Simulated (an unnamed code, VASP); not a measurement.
## Ta2CN in two plane-wave programs

Aim: how closely do two programs agree when they are given the same cell, functional and k mesh? The cell is taken from a series of runs on this material, whose earlier steps may have relaxed, scaled, displaced or heated it; both programs get it as it stands.

Program: the unnamed code. Level of theory: plane waves, with VASP 6.6.1 beside it; PBEsol. Results are calculated unless marked as measured.

### Step 1. Starting point

It takes space group Imma (No. 74, orthorhombic). Conventional cell: a = 6.265 Å, b = 8.860 Å, c = 6.265 Å, α = 90.00°, β = 90.00°, γ = 90.00°. Ta has 3 N at 2.21 Å and 3 C at 2.21 Å nearest. Nearest to Ta lie 4 C at 2.21 Å and 2 N at 2.21 Å. Nearest to Ta lie 4 N at 2.21 Å and 2 C at 2.21 Å. Nearest to N lie 6 Ta at 2.21 Å. N has 6 Ta at 2.21 Å nearest. Nearest to C lie 6 Ta at 2.21 Å. Farther neighbours and most contacts between anions are not listed.

As a file:

```
Ta N C
1.0
     0.00000    4.43000    4.43000
     4.43000    0.00000    4.43000
     4.43000    4.43000    0.00000
Ta N C
8 4 4
Cartesian
  4.4300 4.4300 8.8600
  6.6450 6.6450 8.8600
  2.2150 4.4300 6.6450
  4.4300 6.6450 6.6450
  4.4300 2.2150 6.6450
  6.6450 4.4300 6.6450
  2.2150 2.2150 4.4300
  4.4300 4.4300 4.4300
  2.2150 2.2150 2.2150
  4.4300 4.4300 2.2150
  4.4300 2.2150 4.4300
  4.4300 6.6450 4.4300
  6.6450 4.4300 4.4300
  2.2150 4.4300 4.4300
  4.4300 4.4300 6.6450
  6.6450 6.6450 6.6450
```

### Step 2. VASP: relaxation of cell and atoms, PBEsol, pair 1

The relaxed volume is the usual yardstick between codes: in a stiff, nearly cubic crystal its relative difference is about their pressure difference at one cell divided by the bulk modulus.

Lines of VASP's logs that name or quote its potential files are left out.

Input file INCAR:

```
SYSTEM = Ta2CN
PREC = Accurate
ENCUT = 600
EDIFF = 1E-07
NELM = 120
ISMEAR = -1
SIGMA = 0.05
LREAL = .FALSE.
ALGO = Normal
GGA = PS
NBANDS = 78
LASPH = .TRUE.
LORBIT = 11
LWAVE = .FALSE.
LCHARG = .FALSE.
ISIF = 3
IBRION = 2
NSW = 80
EDIFFG = -0.005
GGA_COMPAT = .FALSE.
NELMIN = 4
KPAR = 4
```

Input file POSCAR:

```
Ta2CN
1.0
    0.0000000000      4.4300000000      4.4300000000
    4.4300000000      0.0000000000      4.4300000000
    4.4300000000      4.4300000000      0.0000000000
Ta N C
8 4 4
Direct
    1.0000000000      1.0000000000      0.0000000000
    1.0000000000      1.0000000000      0.5000000000
    1.0000000000      0.5000000000      0.0000000000
    1.0000000000      0.5000000000      0.5000000000
    0.5000000000      1.0000000000      0.0000000000
    0.5000000000      1.0000000000      0.5000000000
    0.5000000000      0.5000000000      0.0000000000
    0.5000000000      0.5000000000      0.5000000000
    0.2500000000      0.2500000000      0.2500000000
    0.2500000000      0.2500000000      0.7500000000
    0.2500000000      0.7500000000      0.2500000000
    0.7500000000      0.2500000000      0.7500000000
    0.2500000000      0.7500000000      0.7500000000
    0.7500000000      0.2500000000      0.2500000000
    0.7500000000      0.7500000000      0.2500000000
    0.7500000000      0.7500000000      0.7500000000
```

Input file KPOINTS:

```
Automatic mesh
0
Gamma
7 7 7
0 0 0
```

PAW data sets: Ta_pv, N and C (PBE family, release 64).

Run with:

```
> mpirun -np 4 vasp_std
```

Numbers of over 12 decimals in the logs are rounded to 6 here.

Log:

```text
[banner, memory and clock lines left out]
running    4 mpi-ranks, on    1 nodes
 distrk:  each k-point on    1 cores,    4 groups
 distr:  one band on    1 cores,    1 groups

 POSCAR found type information on POSCAR TaN C
 POSCAR found :  3 types and      16 ions
|                                                                             |
|               ----> ADVICE to this user running VASP <----                  |
|                                                                             |
|     You enforced a specific xc type in the INCAR file but a different       |
|     [... a line on the potential file left out ...]
|     I HOPE YOU KNOW WHAT YOU ARE DOING!                                     |
|                                                                             |

 LDA part: xc-table for (Slater+PW92), standard interpolation
 POSCAR, INCAR and KPOINTS ok, starting setup
 FFT: planning ... GRIDC
 FFT: planning ... GRID_SOFT
 FFT: planning ... GRID
 WAVECAR not read
 entering main loop
       N       E                     dE             d eps       ncg     rms          rms(c)
DAV:   1     0.134281722931E+04    0.13428E+04   -0.72048E+04  9984   0.187E+03
DAV:   2    -0.905949605840E+02   -0.14334E+04   -0.13814E+04 10688   0.541E+02
DAV:   3    -0.208401805683E+03   -0.11781E+03   -0.11445E+03 11896   0.140E+02
DAV:   4    -0.212431363108E+03   -0.40296E+01   -0.39547E+01 12256   0.236E+01
DAV:   5    -0.212538276981E+03   -0.10691E+00   -0.10632E+00 12456   0.330E+00    0.691E+01
DAV:   6    -0.187931189586E+03    0.24607E+02   -0.12885E+02 12050   0.378E+01    0.294E+01
DAV:   7    -0.187464070177E+03    0.46712E+00   -0.55684E+00 12288   0.880E+00    0.149E+01
DAV:   8    -0.187278772076E+03    0.18530E+00   -0.66015E-01 11788   0.389E+00    0.121E+00
DAV:   9    -0.187260679472E+03    0.18093E-01   -0.81080E-02 12664   0.148E+00    0.476E-01
DAV:  10    -0.187259897701E+03    0.78177E-03   -0.12519E-02 12640   0.485E-01    0.256E-01
DAV:  11    -0.187259586383E+03    0.31132E-03   -0.18866E-03 12880   0.233E-01    0.783E-02
DAV:  12    -0.187259596990E+03   -0.10607E-04   -0.16634E-04 12608   0.692E-02    0.279E-02
DAV:  13    -0.187259594542E+03    0.24483E-05   -0.33896E-05 12272   0.278E-02    0.142E-02
DAV:  14    -0.187259592044E+03    0.24974E-05   -0.54806E-06 12104   0.121E-02    0.602E-03
DAV:  15    -0.187259591400E+03    0.64466E-06   -0.14071E-06 12008   0.467E-03    0.187E-03
DAV:  16    -0.187259591221E+03    0.17804E-06   -0.99473E-08  7456   0.166E-03    0.432E-04
DAV:  17    -0.187259591200E+03    0.21199E-07   -0.36505E-08  7176   0.804E-04
   1 F= -.18725959E+03 E0= -.18723025E+03  d E =-.187260E+03
[... from here on, the cycles between the ionic steps are left out ...]
   2 F= -.18726941E+03 E0= -.18724500E+03  d E =-.981432E-02
   3 F= -.18736450E+03 E0= -.18733636E+03  d E =-.104911E+00
   4 F= -.18751826E+03 E0= -.18749935E+03  d E =-.153762E+00
   5 F= -.18752429E+03 E0= -.18750636E+03  d E =-.159783E+00
   6 F= -.18750026E+03 E0= -.18748143E+03  d E =0.240211E-01
   7 F= -.18753300E+03 E0= -.18751481E+03  d E =-.871977E-02
   8 F= -.18753444E+03 E0= -.18751621E+03  d E =-.143676E-02
   9 F= -.18753515E+03 E0= -.18751685E+03  d E =-.214840E-02
 curvature:  -0.95 expect dE=-0.413E-03 dE for cont linesearch -0.228E-07
 trial: gam= 0.18805 g(F)=  0.473E-04 g(S)=  0.388E-03 ort =-0.767E-05 (trialstep = 0.985E+00)
 search vector abs. value=  0.519E-03
 bond charge predicted
       N       E                     dE             d eps       ncg     rms          rms(c)
DAV:   1    -0.187535256987E+03   -0.10371E-03   -0.65946E-02 10040   0.114E+00    0.108E-01
DAV:   2    -0.187535483809E+03   -0.22682E-03   -0.48187E-03 10870   0.294E-01    0.593E-02
DAV:   3    -0.187535407600E+03    0.76209E-04   -0.16372E-04 12740   0.546E-02    0.190E-02
DAV:   4    -0.187535403152E+03    0.44486E-05   -0.17568E-05 12394   0.164E-02    0.124E-02
DAV:   5    -0.187535402966E+03    0.18518E-06   -0.16241E-06 13498   0.565E-03    0.523E-03
DAV:   6    -0.187535402825E+03    0.14167E-06   -0.28798E-07 10242   0.249E-03    0.772E-04
DAV:   7    -0.187535402823E+03    0.21209E-08   -0.10933E-07  7472   0.133E-03
  10 F= -.18753540E+03 E0= -.18751715E+03  d E =-.249485E-03
 trial-energy change:   -0.000249  1 .order   -0.000248   -0.000427   -0.000069
 step:   1.1690(harm=  1.1738)  dis= 0.00137  next Energy=  -187.535409 (dE=-0.256E-03)
 reached required accuracy - stopping structural energy minimisation
```

From OUTCAR (step 2):

```text
ion  position               nearest neighbor table
   1  0.000  0.000  0.000-  10 2.21  11 2.21  12 2.21  13 2.21  14 2.21  15 2.21   2 3.13   3 3.13
                             5 3.13   2 3.13   4 3.13   6 3.13   3 3.13   4 3.13   7 3.13   5 3.13
   2  0.000  0.000  0.500-   9 2.21  11 2.21  12 2.21  13 2.21  14 2.21  16 2.21   1 3.13   4 3.13
                             6 3.13   1 3.13   3 3.13   5 3.13   3 3.13   4 3.13   8 3.13   5 3.13
   3  0.000  0.500  0.000-   9 2.21  10 2.21  13 2.21  14 2.21  15 2.21  16 2.21   1 3.13   4 3.13
                             7 3.13   2 3.13   4 3.13   8 3.13   1 3.13   2 3.13   5 3.13   5 3.13
   4  0.000  0.500  0.500-   9 2.21  10 2.21  11 2.21  12 2.21  15 2.21  16 2.21   2 3.13   3 3.13
                             8 3.13   1 3.13   3 3.13   7 3.13   1 3.13   2 3.13   6 3.13   6 3.13
   5  0.500  0.000  0.000-   9 2.21  10 2.21  11 2.21  12 2.21  15 2.21  16 2.21   1 3.13   6 3.13
                             7 3.13   2 3.13   6 3.13   8 3.13   3 3.13   7 3.13   8 3.13   1 3.13
   6  0.500  0.000  0.500-   9 2.21  10 2.21  13 2.21  14 2.21  15 2.21  16 2.21   2 3.13   5 3.13
                             8 3.13   1 3.13   5 3.13   7 3.13   4 3.13   7 3.13   8 3.13   1 3.13
   7  0.500  0.500  0.000-   9 2.21  11 2.21  12 2.21  13 2.21  14 2.21  16 2.21   3 3.13   5 3.13
                             8 3.13   4 3.13   6 3.13   8 3.13   1 3.13   5 3.13   6 3.13   1 3.13
   8  0.500  0.500  0.500-  10 2.21  11 2.21  12 2.21  13 2.21  14 2.21  15 2.21   4 3.13   6 3.13
                             7 3.13   3 3.13   5 3.13   7 3.13   2 3.13   5 3.13   6 3.13   2 3.13
   9  0.250  0.250  0.250-   2 2.21   3 2.21   4 2.21   5 2.21   6 2.21   7 2.21
  10  0.250  0.250  0.750-   1 2.21   3 2.21   4 2.21   5 2.21   6 2.21   8 2.21
  11  0.250  0.750  0.250-   1 2.21   2 2.21   4 2.21   5 2.21   7 2.21   8 2.21
  12  0.750  0.250  0.750-   1 2.21   2 2.21   4 2.21   5 2.21   7 2.21   8 2.21
  13  0.250  0.750  0.750-   1 2.21   2 2.21   3 2.21   6 2.21   7 2.21   8 2.21
  14  0.750  0.250  0.250-   1 2.21   2 2.21   3 2.21   6 2.21   7 2.21   8 2.21
  15  0.750  0.750  0.250-   1 2.21   3 2.21   4 2.21   5 2.21   6 2.21   8 2.21
  16  0.750  0.750  0.750-   2 2.21   3 2.21   4 2.21   5 2.21   6 2.21   7 2.21

  LATTYP: Found a face centered cubic cell.
 ALAT       =     8.8600000000

 Subroutine GETGRP returns: Found  8 space group operations
 (whereof  2 operations were pure point group operations)

The static configuration has the point symmetry C_2 .
 The point group associated with its full space group is D_2h.

 Found     64 irreducible k-points:

   k-points           NKPTS =     64   k-points in BZ     NKDIM =     64   number of bands    NBANDS=     78

   dimension x,y,z NGX =    50 NGY =   50 NGZ =   50
   dimension x,y,z NGXF=   100 NGYF=  100 NGZF=  100

   ENCUT  =  600.0 eV  44.10 Ry    6.64 a.u.  12.51 12.51 12.51*2*pi/ulx,y,z

   NELECT =     124.0000    total number of electrons

 k-points in reciprocal lattice and weights: Automatic mesh
   0.00000000  0.00000000  0.00000000       0.003
   0.14285714  0.00000000  0.00000000       0.012
   0.00000000  0.00000000  0.14285714       0.012
   0.28571429  0.00000000  0.00000000       0.012
   0.00000000  0.00000000  0.28571429       0.012
   0.42857143  0.00000000  0.00000000       0.012
   0.00000000  0.00000000  0.42857143       0.012
   0.14285714  0.14285714  0.00000000       0.006
   0.00000000  0.14285714  0.14285714       0.012
[...]
0.42857143  0.14285714 -0.28571429       0.023
   0.42857143  0.28571429 -0.28571429       0.012

 average (electrostatic) potential at core
       1 -34.7477       2 -34.7477       3 -34.6045       4 -34.8363       5 -34.8363
       6 -34.6045       7 -34.7477       8 -34.7477       9 -61.2252      10 -61.2252
      11 -61.6801      12 -61.6801      13 -46.4494      14 -46.4494      15 -46.6706
      16 -46.6706

 E-fermi :   8.8651

 k-point     1 :       0.0000    0.0000    0.0000
  band No.  band energies     occupation
    ...
     58       7.0790      2.00000
     59       7.0983      2.00000
     60       7.1137      2.00000
     61       7.1424      2.00000
     62       7.2319      2.00000
     63       9.2072      0.00213
     64       9.2256      0.00148
     65      11.0912      0.00000
     66      11.0935      0.00000
     67      11.0978      0.00000
    ...

 k-point     2 :       0.1429    0.0000    0.0000
  band No.  band energies     occupation
    ...
     58       6.4677      2.00000
     59       6.5095      2.00000
     60       7.3586      2.00000
     61       7.4090      2.00000
     62       7.8028      2.00000
     63       9.8554      0.00000
     64       9.8578      0.00000
     65      10.4046      0.00000
     66      10.5692      0.00000
     67      10.7129      0.00000
    ...

 k-point     3 :       0.0000    0.0000    0.1429
  band No.  band energies     occupation
    ...
     58       6.4744      2.00000
     59       6.5043      2.00000
     60       7.4092      2.00000
     61       7.4166      2.00000
     62       7.7698      2.00000
     63       9.8250      0.00000
     64       9.8548      0.00000
     65      10.3830      0.00000
     66      10.5377      0.00000
     67      10.5649      0.00000
    ...

  Total       -0.0331885     -0.0331885      0.0346051      0.0489922      0.0000000      0.0000000
  in kB       -0.3083208     -0.3083208      0.3214812      0.4551368      0.0000000      0.0000000
  external PRESSURE =      -0.0983868 kB  Pullay stress =       0.0000000 kB

  energy-cutoff  :      600.00
  volume of cell :      172.46
      direct lattice vectors                 reciprocal lattice vectors
     0.000143224  4.418615069  4.416650485    -0.113161296  0.113161296  0.113207962
     4.418615069  0.000143224  4.416650485     0.113161296 -0.113161296  0.113207962
     4.418758293  4.418758293  0.000000000     0.113153960  0.113153960 -0.113207962

 POSITION                                       TOTAL-FORCE (eV/Angst)
 -----------------------------------------------------------------------------------
      4.41876      4.41876      8.76898         0.000000      0.000000     -0.001748
      6.62814      6.62814      8.76898         0.000000      0.000000     -0.001748
      6.67126      8.79439      6.62498        -0.001390      0.001390     -0.000000
      4.48165      6.56525      6.62498        -0.001273      0.001273     -0.000000
      8.77463      6.69102      6.62498         0.001273     -0.001273     -0.000000
      6.58501      4.46188      6.62498         0.001390     -0.001390     -0.000000
      6.62814      6.62814      4.48097        -0.000000     -0.000000      0.001748
      4.41876      4.41876      4.48097        -0.000000     -0.000000      0.001748
      2.20938      2.20938      2.20833        -0.000000     -0.000000     -0.000000
      4.41876      4.41876      2.20833        -0.000000     -0.000000     -0.000000
      4.41869      2.20945      4.41665        -0.000000     -0.000000     -0.000000
      4.41883      6.62807      4.41665        -0.000000     -0.000000     -0.000000
      6.62807      4.41883      4.41665        -0.000000     -0.000000     -0.000000
      2.20945      4.41869      4.41665        -0.000000     -0.000000     -0.000000
      4.41876      4.41876      6.62498        -0.000000     -0.000000     -0.000000
      6.62814      6.62814      6.62498        -0.000000     -0.000000     -0.000000
 -----------------------------------------------------------------------------------
    total drift:                                0.000000      0.000000      0.000000

  FREE ENERGIE OF THE ION-ELECTRON SYSTEM (eV)
  ---------------------------------------------------
  free  energy   TOTEN  =      -187.5354028226 eV

  energy  without entropy=     -187.4989044486  energy(sigma->0) =     -187.51715364

 reached required accuracy - stopping structural energy minimisation

 total charge
# of ion       s       p       d       tot
------------------------------------------
    1        0.295   6.256   2.440   8.991
    2        0.295   6.256   2.440   8.991
    3        0.301   6.267   2.447   9.015
    4        0.291   6.244   2.449   8.984
    5        0.291   6.244   2.449   8.984
    6        0.301   6.267   2.447   9.015
    7        0.295   6.256   2.440   8.991
    8        0.295   6.256   2.440   8.991
    9        1.217   2.477   0.000   3.694
   10        1.217   2.477   0.000   3.694
   11        1.219   2.511   0.000   3.730
   12        1.219   2.511   0.000   3.730
   13        0.858   1.594   0.000   2.452
   14        0.858   1.594   0.000   2.452
   15        0.869   1.633   0.000   2.502
   16        0.869   1.633   0.000   2.502
--------------------------------------------------
tot         10.686  66.476  19.553  96.715

[... 3 further parts left out ...]
```

CONTCAR:

```
Ta2CN
   1.00000000000000
     0.0001432239554783    4.4186150692695527    4.4166504848105035
     4.4186150692695527    0.0001432239554783    4.4166504848105035
     4.4187582932250322    4.4187582932250322    0.0000000000000000
  Ta              N               C
     8     4     4
Direct
     0.9927184012112744    0.9927184012112744    0.0072815987887257
     0.9927184012112744    0.9927184012112744    0.5072815987887256
     0.9902560155390538    0.5097439844609462    1.0000000000000000
     0.9857834616183723    0.5142165383816277    0.5000000000000000
     0.5142165383816277    0.9857834616183723    1.0000000000000000
     0.5097439844609462    0.9902560155390538    0.5000000000000000
     0.5072815987887256    0.5072815987887256    0.9927184012112744
     0.5072815987887256    0.5072815987887256    0.4927184012112742
     0.2500000000000000    0.2500000000000000    0.2500000000000000
     0.2500000000000000    0.2500000000000000    0.7500000000000000
     0.2500000000000000    0.7500000000000000    0.2500000000000000
     0.7500000000000000    0.2500000000000000    0.7500000000000000
     0.2500000000000000    0.7500000000000000    0.7500000000000000
     0.7500000000000000    0.2500000000000000    0.2500000000000000
     0.7500000000000000    0.7500000000000000    0.2500000000000000
     0.7500000000000000    0.7500000000000000    0.7500000000000000
```

The run keeps the 8 symmetry operations of its start, so it cannot find a distortion of lower symmetry.

(Part 1 of 2 ends here.)

[Lines on the potential files, build, host, timing and source positions are cut from VASP's logs without a mark.]

[Logs are printed without paths, hosts, clocks, repeated set-up lines and the standing remarks that a program may print on its own settings, such as how far it seeks lower states.]

[Hosts, paths, dates, database ids (printed as entryN), source tags and the programs' standing remarks are cut or masked in the printed files.]

[VASP runs that did not converge can be left out without a line of their own.]
